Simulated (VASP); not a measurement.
These are modified Becke-Johnson potential (mBJ), VASP's PBE PAW potentials (set 64) (plane waves; VASP) values and carry that method's errors.

A VASP calculation is set up with these files.

### INCAR
```
! general
SYSTEM  = SnTe
PREC    = Accurate
ENCUT   = 400   ! plane-wave cut-off (eV)
LREAL   = .FALSE.
LASPH   = .TRUE.

! electronic loop
EDIFF   = 1E-6   ! SCF stop (eV)
NELM    = 200
ALGO    = Normal
LMAXMIX = 4
LMIXTAU = .TRUE.

! smearing
ISMEAR  = 0
SIGMA   = 0.05   ! width (eV)

! functional
METAGGA = MBJ

! ions
ISIF    = 0

! output
LWAVE   = .FALSE.
LCHARG  = .FALSE.
```

**KPOINTS**
```
Automatic mesh
0
Gamma
8 8 8
0 0 0
```

KPOINTS_OPT:
```
k-points along high-symmetry lines
16
Line-mode
Reciprocal
  0.000000   0.000000   0.000000 ! GAMMA
  0.500000   0.000000   0.500000 ! X

  0.500000   0.000000   0.500000 ! X
  0.625000   0.250000   0.625000 ! U

  0.375000   0.375000   0.750000 ! K
  0.000000   0.000000   0.000000 ! GAMMA

  0.000000   0.000000   0.000000 ! GAMMA
  0.500000   0.500000   0.500000 ! L

  0.500000   0.500000   0.500000 ! L
  0.500000   0.250000   0.750000 ! W

  0.500000   0.250000   0.750000 ! W
  0.500000   0.000000   0.500000 ! X
```

File POSCAR:
```
SnTe
1
    0.0000000000     3.1736566280     3.1736566280
    3.1736566280     0.0000000000     3.1736566280
    3.1736566280     3.1736566280     0.0000000000
Sn Te
1 1
Direct
  0.0000000000   0.0000000000   0.0000000000
  0.5000000000   0.5000000000   0.5000000000
```

POTCAR, in this order: Sn_d Te (PBE.64 set). Program: vasp_std. Read from the step before: WAVECAR.

The run wrote:

### OUTCAR
```
 ion  position               nearest neighbor table
   1  0.000  0.000  0.000-   2 3.17   2 3.17   2 3.17   2 3.17   2 3.17   2 3.17
   2  0.500  0.500  0.500-   1 3.17   1 3.17   1 3.17   1 3.17   1 3.17   1 3.17
  LATTYP: Found a face centered cubic cell.
 ALAT       =     6.3473132560
 Subroutine PRICEL returns:
 Original cell was already a primitive cell.
 Subroutine GETGRP returns: Found 48 space group operations
The static configuration has the point symmetry O_h .
The dynamic configuration has the point symmetry O_h .
 Subroutine INISYM returns: Found 48 space group operations
 Subroutine IBZKPT returns following result:
 Found     29 irreducible k-points:

 Following reciprocal coordinates:
            Coordinates               Weight
  0.000000  0.000000  0.000000      1.000000
  0.125000  0.000000  0.000000      8.000000
  0.250000  0.000000  0.000000      8.000000
  0.375000  0.000000  0.000000      8.000000
  0.500000  0.000000  0.000000      4.000000
  0.125000  0.125000  0.000000      6.000000
  0.250000  0.125000  0.000000     24.000000
  0.375000  0.125000  0.000000     24.000000
  0.500000  0.125000  0.000000     24.000000
...
```

File OSZICAR:
```
       N       E                     dE             d eps       ncg     rms          rms(c)
DAV:   1     0.617562852253E+03    0.61756E+03   -0.11668E+00  1218   0.107E+01    0.109E+00
DAV:   2     0.617641247053E+03    0.78395E-01   -0.50717E-01   812   0.650E+00    0.172E+00
DAV:   3     0.617709955535E+03    0.68708E-01   -0.30591E-02   884   0.184E+00    0.129E+00
DAV:   4     0.617936234039E+03    0.22628E+00   -0.78634E-02   830   0.300E+00    0.317E-01
DAV:   5     0.617947308678E+03    0.11075E-01   -0.23441E-02   812   0.137E+00    0.166E-01
DAV:   6     0.617976121031E+03    0.28812E-01   -0.11979E-02   812   0.693E-01    0.888E-02
DAV:   7     0.617979097295E+03    0.29763E-02   -0.23590E-03   812   0.456E-01    0.382E-02
DAV:   8     0.617979641162E+03    0.54387E-03   -0.23730E-03   812   0.360E-01    0.186E-02
DAV:   9     0.617983022402E+03    0.33812E-02   -0.10252E-03   812   0.243E-01    0.264E-02
DAV:  10     0.617983901780E+03    0.87938E-03   -0.53007E-05   842   0.441E-02    0.146E-02
DAV:  11     0.617986818632E+03    0.29169E-02   -0.42290E-05   812   0.411E-02    0.117E-02
DAV:  12     0.617984217884E+03   -0.26007E-02   -0.13676E-05  1108   0.342E-02    0.102E-02
DAV:  13     0.617985828881E+03    0.16110E-02   -0.72277E-06   842   0.320E-02    0.293E-03
DAV:  14     0.617985747157E+03   -0.81724E-04   -0.11822E-06   550   0.101E-02    0.346E-03
DAV:  15     0.617985532023E+03   -0.21513E-03   -0.30045E-07   424   0.423E-03    0.204E-03
DAV:  16     0.617985173857E+03   -0.35817E-03   -0.11096E-07   436   0.301E-03    0.651E-04
DAV:  17     0.617985248766E+03    0.74910E-04   -0.50767E-08   424   0.199E-03    0.897E-04
DAV:  18     0.617985121629E+03   -0.12714E-03   -0.23907E-08   418   0.181E-03    0.302E-04
DAV:  19     0.617985089915E+03   -0.31714E-04   -0.91124E-09   424   0.889E-04    0.125E-04
DAV:  20     0.617985093784E+03    0.38697E-05   -0.29909E-09   412   0.543E-04    0.718E-05
DAV:  21     0.617985084973E+03   -0.88109E-05   -0.92292E-10   424   0.286E-04    0.412E-05
DAV:  22     0.617985083456E+03   -0.15174E-05   -0.31084E-10   412   0.145E-04    0.610E-05
DAV:  23     0.617985084978E+03    0.15224E-05   -0.27442E-10   424   0.175E-04    0.487E-05
DAV:  24     0.617985090216E+03    0.52380E-05   -0.12334E-10   412   0.110E-04    0.272E-05
DAV:  25     0.617985090466E+03    0.24938E-06   -0.34255E-11   424   0.463E-05
   1 F= 0.61798509E+03 E0= 0.61798509E+03  d E =-.354685E-05
       N       E                     dE             ncg
       N       E                     dE             ncg
       N       E                     dE             ncg
       N       E                     dE             ncg
```

OUTCAR:
```
------------------------ aborting loop because EDIFF is reached ----------------------------------------
  volume of cell :       63.93
      direct lattice vectors                 reciprocal lattice vectors
     0.000000000  3.173656628  3.173656628    -0.157546975  0.157546975  0.157546975
     3.173656628  0.000000000  3.173656628     0.157546975 -0.157546975  0.157546975
     3.173656628  3.173656628  0.000000000     0.157546975  0.157546975 -0.157546975
 POSITION                                       TOTAL-FORCE (eV/Angst)
 -----------------------------------------------------------------------------------
      0.00000      0.00000      0.00000        -0.000000      0.000000      0.000000
      3.17366      3.17366      3.17366         0.000000     -0.000000     -0.000000
 -----------------------------------------------------------------------------------
    total drift:                               -0.000000      0.000000      0.000000
  FREE ENERGIE OF THE ION-ELECTRON SYSTEM (eV)
  ---------------------------------------------------
  free  energy   TOTEN  =       617.9850904656 eV

  energy  without entropy=      617.9850940125  energy(sigma->0) =      617.98509224

     CMBJ =    1.0000

     CMBJA=   -0.0120

     CMBJB=    1.0230

     CMBJE=    0.5000

    CMBJ =    1.1849
```
(Selected blocks of OUTCAR.)

OUTCAR:
```
 val. band max:        6.7735309105   @ k =   0.5000   0.0000   0.0000

 cond. band min:       6.9931321322   @ k =   0.5000   0.0000   0.0000


 Fermi energy:         6.8833315249

 k-point     1 :       0.0000    0.0000    0.0000
  band No.  band energies     occupation
      1     -15.9860      2.00000
      2     -15.9860      2.00000
      3     -15.9518      2.00000
      4     -15.9518      2.00000
      5     -15.9516      2.00000
      6      -5.9809      2.00000
      7       2.1150      2.00000
      8       4.4191      2.00000
      9       4.4191      2.00000
     10       4.4192      2.00000
     11      10.1530      0.00000
     12      10.1530      0.00000
     13      10.1566      0.00000
     14      11.5184      0.00000

 k-point     2 :       0.1250    0.0000    0.0000
  band No.  band energies     occupation
      1     -15.9864      2.00000
      2     -15.9864      2.00000
      3     -15.9516      2.00000
      4     -15.9512      2.00000
      5     -15.9510      2.00000
      6      -5.8558      2.00000
      7       1.3863      2.00000
      8       4.4435      2.00000
      9       4.4435      2.00000
     10       4.9671      2.00000
     11       9.4392      0.00000
     12       9.4424      0.00000
     13       9.5344      0.00000
     14      11.5873      0.00000

 k-point     3 :       0.2500    0.0000    0.0000
  band No.  band energies     occupation
      1     -15.9875      2.00000
      2     -15.9875      2.00000
      3     -15.9511      2.00000
      4     -15.9496      2.00000
      5     -15.9494      2.00000
      6      -5.5059      2.00000
      7       0.1235      2.00000
      8       4.5259      2.00000
      9       4.5262      2.00000
     10       5.7356      2.00000
     11       8.3331      0.00000
     12       8.3364      0.00000
     13       8.4983      0.00000
     14      12.0887      0.00000

 k-point     4 :       0.3750    0.0000    0.0000
  band No.  band energies     occupation
...
```

mBJ is a potential without an energy functional, so only the levels count. Unless said otherwise, spin-orbit coupling is left out, though it shifts the bands of the heavy elements here.

The compound is SnTe in the rock salt structure, which distorts at low temperature. This cell is one point of a volume scan, at 1.03 of the reference volume.
